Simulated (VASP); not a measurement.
# MgO (I4/mmm) in VASP: further runs

The runs below take MgO through single point, with LDA.

All numbers are computed with VASP 6.6.1; they aren't measurements. Logs are shortened: lines on timing, memory, paths and dates and some standing lists are left out, and cuts for length are marked.

## Step 1: The crystal as given

It takes space group I4/mmm (No. 139, tetragonal). Conventional cell: a = 3.012 Å, b = 3.012 Å, c = 4.104 Å, α = 90.00°, β = 90.00°, γ = 90.00°. O (site symmetry 4/mmm) has 6 Mg at 2.05 to 2.13 Å as nearest neighbours. Mg (site symmetry 4/mmm) has 6 O at 2.05 to 2.13 Å as nearest neighbours.

The cell was built by a generator and needn't be a form met in nature.

## Step 2: Single point, LDA

Contents of INCAR:

```
ALGO = Normal
EDIFF = 1E-6
ENCUT = 520
GGA = CA
ISIF = 2
ISMEAR = 0
LASPH = True
LCHARG = True
LELF = True
LREAL = False
LVHAR = True
LWAVE = False
NBANDS = 16
NELM = 100
PREC = Accurate
SIGMA = 0.01
```

Contents of KPOINTS:

```
k-points
0
Gamma
  8 8 6
```

Contents of POSCAR:

```
MgO
1.0
    3.0120000000      0.0000000000      0.0000000000
    0.0000000000      3.0120000000      0.0000000000
    0.0000000000      0.0000000000      4.1037637345
O Mg
2 2
Direct
    0.0000000000      0.0000000000      0.0000000000
    0.5000000000      0.5000000000      0.5000000000
    0.5000000000      0.5000000000      0.0000000000
    0.0000000000      0.0000000000      0.5000000000
```

Potentials or basis: VASP PAW LDA potentials, release 64 (O, Mg).

On the command line:

```console
cat potpaw_LDA.64/O/POTCAR potpaw_LDA.64/Mg/POTCAR > POTCAR
mpirun -np 1 vasp_std > vasp.out
```

OUTCAR:

```text
EDIFF = 1E-6
   ENCUT = 520
   GGA = CA
   ISIF = 2
   ISMEAR = 0
   LASPH = True
   LREAL = False
   NELM = 100
   PREC = Accurate

 ion  position               nearest neighbor table
   1  0.000  0.000  0.000-   4 2.05   4 2.05   3 2.13   3 2.13   3 2.13   3 2.13
   2  0.500  0.500  0.500-   3 2.05   3 2.05   4 2.13   4 2.13   4 2.13   4 2.13
   3  0.500  0.500  0.000-   2 2.05   2 2.05   1 2.13   1 2.13   1 2.13   1 2.13   4 2.96   4 2.96
                             4 2.96   4 2.96   4 2.96   4 2.96   4 2.96   4 2.96
   4  0.000  0.000  0.500-   1 2.05   1 2.05   2 2.13   2 2.13   2 2.13   2 2.13   3 2.96   3 2.96
                             3 2.96   3 2.96   3 2.96   3 2.96   3 2.96   3 2.96

  LATTYP: Found a simple tetragonal cell.
 ALAT       =     3.0120000000
 C/A-ratio  =     1.3624713594

  Lattice vectors:

 A1 = (   3.0120000000,   0.0000000000,   0.0000000000)
 A2 = (   0.0000000000,   3.0120000000,   0.0000000000)
 A3 = (   0.0000000000,   0.0000000000,   4.1037637345)

Analysis of symmetry for initial positions (statically):
=====================================================================
 Subroutine PRICEL returns following result:

  LATTYP: Found a body centered tetragonal cell.
 ALAT       =     3.0120000000
 C/A-ratio  =     1.3624713594

  Lattice vectors:

 A1 = (  -1.5060000000,  -1.5060000000,  -2.0518818673)
 A2 = (   1.5060000000,   1.5060000000,  -2.0518818673)
 A3 = (   1.5060000000,  -1.5060000000,   2.0518818673)

   2 primitive cells build up your supercell.

 Routine SETGRP: Setting up the symmetry group for a
 simple tetragonal supercell.

 Subroutine GETGRP returns: Found 16 space group operations
 (whereof 16 operations were pure point group operations)
 out of a pool of 16 trial point group operations.

The static configuration has the point symmetry D_4h.

Analysis of symmetry for dynamics (positions and initial velocities):
=====================================================================
 Subroutine PRICEL returns following result:

  LATTYP: Found a body centered tetragonal cell.
 ALAT       =     3.0120000000
 C/A-ratio  =     1.3624713594

  Lattice vectors:

 A1 = (  -1.5060000000,  -1.5060000000,  -2.0518818673)
 A2 = (   1.5060000000,   1.5060000000,  -2.0518818673)
 A3 = (   1.5060000000,  -1.5060000000,   2.0518818673)

   2 primitive cells build up your supercell.

 Routine SETGRP: Setting up the symmetry group for a
 simple tetragonal supercell.

 Subroutine GETGRP returns: Found 16 space group operations
 (whereof 16 operations were pure point group operations)
 out of a pool of 16 trial point group operations.

The dynamic configuration has the point symmetry D_4h.

 Subroutine INISYM returns: Found 16 space group operations
 (whereof 16 operations are pure point group operations),
 and found     2 'primitive' translations

----------------------------------------------------------------------------------------

                                     Primitive cell

  volume of cell :      18.6150

  direct lattice vectors                    reciprocal lattice vectors
    -1.506000000 -1.506000000 -2.051881867    -0.000000000 -0.332005312 -0.243678746
     1.506000000  1.506000000 -2.051881867     0.332005312  0.000000000 -0.243678746
     1.506000000 -1.506000000  2.051881867     0.332005312 -0.332005312  0.000000000

  length of vectors
     2.957412923  2.957412923  2.957412923     0.411833532  0.411833532  0.469526415

  position of ions in fractional coordinates (direct lattice)
     0.000000000  0.000000000  0.000000000
     0.500000000  0.500000000  0.000000000

  ion indices of the primitive-cell ions
   primitive index   ion index
                 1           1
                 2           4

----------------------------------------------------------------------------------------

 KPOINTS: k-points

Automatic generation of k-mesh.
 Grid dimensions read from file:
 generate k-points for:    8    8    6

 Generating k-lattice:

  Cartesian coordinates                     Fractional coordinates (reciprocal lattice)
     0.041500664  0.000000000  0.000000000     0.125000000  0.000000000  0.000000000
     0.000000000  0.041500664  0.000000000     0.000000000  0.125000000  0.000000000
     0.000000000  0.000000000  0.040613124     0.000000000  0.000000000  0.166666667

  Length of vectors
     0.041500664  0.041500664  0.040613124

  Shift w.r.t. Gamma in fractional coordinates (k-lattice)
     0.000000000  0.000000000  0.000000000

 Subroutine IBZKPT returns following result:
 ===========================================

 Found     60 irreducible k-points:

 Following reciprocal coordinates:
            Coordinates               Weight
  0.000000  0.000000  0.000000      1.000000
  0.125000  0.000000  0.000000      4.000000
  0.250000  0.000000  0.000000      4.000000
  0.375000  0.000000  0.000000      4.000000
  0.500000  0.000000  0.000000      2.000000
  0.125000  0.125000  0.000000      4.000000
[... 16 lines left out ...]
  0.375000  0.125000  0.166667     16.000000
  0.500000  0.125000  0.166667      8.000000
 [... further k-points ...]
   k-points           NKPTS =     60   k-points in BZ     NKDIM =     60   number of bands    NBANDS=     16
   number of dos      NEDOS =    301   number of ions     NIONS =      4
   total plane-waves  NPLWV =  18432
   dimension x,y,z NGX =    24 NGY =   24 NGZ =   32
   dimension x,y,z NGXF=    48 NGYF=   48 NGZF=   64
   ions per type =               2   2
   NGX,Y,Z   is equivalent  to a cutoff of  13.25, 13.25, 12.96 a.u.
   NGXF,Y,Z  is equivalent  to a cutoff of  26.49, 26.49, 25.93 a.u.
 SYSTEM =  unknown system
   PREC   = accura    normal or accurate (medium, high low for compatibility)
   ISTART =      0    job   : 0-new  1-cont  2-samecut
   ICHARG =      2    charge: 1-file 2-atom 10-const
   ISPIN  =      1    spin polarized calculation?
   LNONCOLLINEAR =      F non collinear calculations
   LSORBIT =      F    spin-orbit coupling
   LASPH  =      T    aspherical Exc in radial PAW
   ENCUT  =  520.0 eV  38.22 Ry    6.18 a.u.   5.60  5.60  7.63*2*pi/ulx,y,z
   NELM   =    100;   NELMIN=  2; NELMDL= -5     # of ELM steps
   EDIFF  = 0.1E-05   stopping-criterion for ELM
   LREAL  =      F    real-space projection
   EDIFFG = 0.1E-04   stopping-criterion for IOM
   NSW    =      0    number of steps for IOM
   IBRION =     -1    ionic relax: 0-MD 1-quasi-New 2-CG
   NFREE  =      0    steps in history (QN), initial steepest desc. (CG)
   ISIF   =      2    stress and relaxation
   ISYM   =      2    0-nonsym 1-usesym 2-fastsym
   POTIM  = 0.5000    time-step for ionic-motion
   TEBEG  =    0.0;   TEEND  =   0.0 temperature during run
   PSTRESS=    0.0 pullay stress
   NELECT =      16.0000    total number of electrons
   NUPDOWN=      -1.0000    fix difference up-down
   EMIN   =  10.00;   EMAX   =-10.00  energy-range for DOS
   EFERMI =   0.00;   METHOD = LEGACY
   ISMEAR =     0;   SIGMA  =   0.01  broadening in eV -4-tet -1-fermi 0-gaus
   EFERMI_NEDOS =   21; number of points for ismear=-14 and -15
   IALGO  =     38    algorithm
   IMIX   =      4    mixing-type and parameters
     AMIX     =   0.40;   BMIX     =  1.00
     AMIX_MAG =   1.60;   BMIX_MAG =  1.00
  volume/ion in A,a.u.               =       9.31        62.81
  Fermi-wavevector in a.u.,A,eV,Ry     =   1.235428  2.334620 20.766328  1.526282
  Thomas-Fermi vector in A             =   2.370078
   LORBIT       =      0    0 simple, 1 ext, 2 COOP (PROOUT), +10 PAW based schemes
   GGA     = CA    functional components
   LHFCALC =     F    Hartree Fock is set to
   AEXX    =    0.0000 exact exchange contribution
   IVDW    =     0    specifies the selected vdW correction
   LEPSILON=     F    determine dielectric tensor
   LRPA    =     F    only Hartree local field effects (RPA)
 non-spin polarized calculation
 Gauss-broadening in eV      SIGMA  =   0.01
  energy-cutoff  :      520.00
  volume of cell :       37.23
 maximum number of plane-waves:      1017
 NGX is ok and might be reduce to    24
   NGX = 11   NGY = 11   NGZ = 15

 number of electron      16.0000009 magnetization

 Free energy of the ion-electron system (eV)
  ---------------------------------------------------
  ext. energy  EPLUGINS =         0.00000000
  ---------------------------------------------------
  free energy    TOTEN  =       -26.83428206 eV

  energy without entropy =      -26.83428206  energy(sigma->0) =      -26.83428206

 E-fermi :   3.0165     XC(G=0): -11.6071

 val. band max:        2.9345266071   @ k =   0.0000   0.0000   0.0000
 cond. band min:       7.5876867148   @ k =   0.0000   0.0000   0.0000
 fundamental gap:      4.6531601077
 Fermi energy:         3.0164990518

 k-point     1 :       0.0000    0.0000    0.0000
  band No.  band energies     occupation
      1     -14.1169      2.00000
      2     -12.4152      2.00000
      3      -1.1644      2.00000
      4       1.4197      2.00000
      5       1.4197      2.00000
      6       2.8451      2.00000
[... 8 lines left out ...]
     15      18.7321      0.00000
     16      21.3063      0.00000

 k-point     2 :       0.1250    0.0000    0.0000
  band No.  band energies     occupation
      1     -14.0053      2.00000
      2     -12.4107      2.00000
      3      -1.0183      2.00000
      4       0.9875      2.00000
      5       1.4784      2.00000
      6       2.2968      2.00000
[... 8 lines left out ...]
     15      18.9179      0.00000
     16      21.0145      0.00000

 k-point     3 :       0.2500    0.0000    0.0000
  band No.  band energies     occupation
      1     -13.6967      2.00000
      2     -12.4320      2.00000
      3      -0.5942      2.00000
      4       0.1269      2.00000
      5       1.0833      2.00000
      6       1.6463      2.00000
[... 8 lines left out ...]
     15      19.3581      0.00000
     16      20.4688      0.00000

 k-point     4 :       0.3750    0.0000    0.0000
  band No.  band energies     occupation
      1     -13.2718      2.00000
      2     -12.5607      2.00000
      3      -0.5074      2.00000
      4       0.0182      2.00000
      5       0.0611      2.00000
      6       1.6596      2.00000
[... 8 lines left out ...]
     15      19.9717      0.00000
     16      20.1603      0.00000

 k-point     5 :       0.5000    0.0000    0.0000
  band No.  band energies     occupation
      1     -12.8534      2.00000
      2     -12.8534      2.00000
      3      -0.5630      2.00000
      4      -0.5630      2.00000
      5       0.8580      2.00000
      6       0.8580      2.00000
[... 8 lines left out ...]
     15      19.8185      0.00000
     16      19.8185      0.00000

 k-point     6 :       0.1250    0.1250    0.0000
  band No.  band energies     occupation
      1     -13.8982      2.00000
      2     -12.4052      2.00000
      3      -0.8749      2.00000
      4       0.8672      2.00000
      5       1.2554      2.00000
      6       1.8835      2.00000
[... 8 lines left out ...]
     15      19.1600      0.00000
     16      19.8084      0.00000
[... 267 lines left out ...]
 k-point    21 :       0.1250    0.1250    0.1667
  band No.  band energies     occupation
      1     -13.7973      2.00000
      2     -12.5011      2.00000
      3      -0.8544      2.00000
      4       0.9687      2.00000
      5       1.3876      2.00000
      6       1.4267      2.00000
[... 8 lines left out ...]
     15      19.3429      0.00000
     16      19.9073      0.00000

 k-point    22 :       0.2500    0.1250    0.1667
  band No.  band energies     occupation
      1     -13.5163      2.00000
      2     -12.4880      2.00000
      3      -0.7338      2.00000
      4       0.4665      2.00000
      5       0.4788      2.00000
      6       1.5410      2.00000
[... 8 lines left out ...]
     15      19.2423      0.00000
     16      19.6868      0.00000

 k-point    23 :       0.3750    0.1250    0.1667
  band No.  band energies     occupation
      1     -13.1382      2.00000
      2     -12.5596      2.00000
      3      -0.9380      2.00000
      4      -0.4373      2.00000
      5       0.6274      2.00000
      6       1.7832      2.00000
[... 8 lines left out ...]
     15      19.2709      0.00000
     16      19.7490      0.00000

 k-point    24 :       0.5000    0.1250    0.1667
  band No.  band energies     occupation
      1     -12.7836      2.00000
      2     -12.7836      2.00000
      3      -0.9517      2.00000
      4      -0.9517      2.00000
      5       1.2399      2.00000
      6       1.2399      2.00000
[... 8 lines left out ...]
     15      19.5661      0.00000
     16      19.5661      0.00000

 [... further k-points ...]
[... 5 lines left out ...]
  --------------------------------------------------------------------------------------
  -------------------------------------------------------------------------------------
  Total       -2.1599171     -2.1599171     -0.3865020      0.0000000      0.0000000     -0.0000000
  in kB      -92.9512792    -92.9512792    -16.6329802      0.0000000      0.0000000     -0.0000000
  external PRESSURE =     -67.5118462 kB  Pullay stress =       0.0000000 kB

 VOLUME and BASIS-vectors are now :
 -----------------------------------------------------------------------------
  energy-cutoff  :      520.00
  volume of cell :       37.23
      direct lattice vectors                 reciprocal lattice vectors
     3.012000000  0.000000000  0.000000000     0.332005312  0.000000000  0.000000000
     0.000000000  3.012000000  0.000000000     0.000000000  0.332005312  0.000000000
     0.000000000  0.000000000  4.103763735     0.000000000  0.000000000  0.243678746

 POSITION                                       TOTAL-FORCE (eV/Angst)
 -----------------------------------------------------------------------------------
      0.00000      0.00000      0.00000         0.000000      0.000000     -0.000000
      1.50600      1.50600      2.05188        -0.000000     -0.000000      0.000000
      1.50600      1.50600      0.00000         0.000000      0.000000     -0.000000
      0.00000      0.00000      2.05188         0.000000      0.000000     -0.000000
 -----------------------------------------------------------------------------------
    total drift:                                0.000000      0.000000     -0.000000

  FREE ENERGIE OF THE ION-ELECTRON SYSTEM (eV)
  ---------------------------------------------------
  free  energy   TOTEN  =       -26.8342820614 eV

  energy  without entropy=      -26.8342820614  energy(sigma->0) =      -26.83428206
```

Run time: 14 s. Hardware: 1 thread of AMD EPYC 9R14 (Zen 4), shared host; peak memory 0.12 GiB.

What came out:

* Free energy: -26.8343 eV
* Pressure: -6.8 GPa
* Band gap on the k mesh: 4.65 eV

Stress tensor (GPa, compression positive):
```
-9.30  0.00  0.00
 0.00 -9.30  0.00
 0.00  0.00 -1.66
```

Expect the measured gap to be larger: semilocal functionals such as LDA lack the derivative discontinuity.

## Step 3: Single point, LDA

This run uses another cell than the first one, of 9.62 Å³/atom, 1.034 times its volume.

Contents of INCAR:

```
  ALGO = Normal
  EDIFF = 1E-7
  ENCUT = 520
  GGA = CA
  ISIF = 2
  ISMEAR = 0
  LASPH = T
  LCHARG = T
  LELF = T
  LREAL = F
  LVHAR = T
  LWAVE = F
  NBANDS = 16
  NELM = 60
  PREC = Accurate
  SIGMA = 0.01
```

KPOINTS is that of step 2.

POSCAR: that of step 2 with these lines changed.

```diff
@@ -4,3 +4,3 @@
     0.0000000000      3.0120000000      0.0000000000
-    0.0000000000      0.0000000000      4.1037637345
+    0.0000000000      0.0000000000      4.2432721251
 O Mg
```

Potentials or basis: VASP PAW LDA potentials, release 64 (O, Mg).

On the command line:

```console
cat potpaw_LDA.64/O/POTCAR potpaw_LDA.64/Mg/POTCAR > POTCAR
mpirun -np 1 vasp_std > vasp.out
```

Wall time 15 s (1 thread of AMD EPYC 9R14 (Zen 4), shared host); peak memory 0.12 GiB.

It converged, with:

```yaml
Free_energy: -26.7814 eV
Pressure: -11.8 GPa
Band_gap_on_the_k_mesh: 4.37 eV
```

Stress tensor (GPa, compression positive):
```
-12.01   0.00   0.00
  0.00 -12.01   0.00
  0.00   0.00 -11.42
```

Levels at points of the mesh, in eV from the valence-band top:
```
           k point  band 4  band 5  band 6  band 7  band 8  band 9  band 10  band 11  band 12  band 13
(0.00, 0.00, 0.00)   -1.34   -1.34   -0.01    0.00    0.00    4.37     8.83     9.38    12.62    15.35
(0.50, 0.00, 0.00)   -3.46   -1.98   -1.98   -0.64   -0.64    9.05     9.05    11.42    11.42    13.37
(0.50, 0.50, 0.00)   -4.04   -1.34   -1.34   -1.32   -1.32    8.87     8.87     9.38     9.38    12.56
(0.00, 0.00, 0.50)   -2.61   -0.74   -0.74   -0.74   -0.74    7.65     7.65    10.84    10.84    14.89
(0.50, 0.00, 0.50)   -4.57   -0.64   -0.64   -0.63   -0.63    7.55     7.55    12.06    12.06    15.65
(0.50, 0.50, 0.50)   -2.92   -2.92   -2.92   -1.77   -1.77   11.25    11.25    11.25    11.25    11.53
```

As with any semilocal functional, this LDA gap is likely too small.
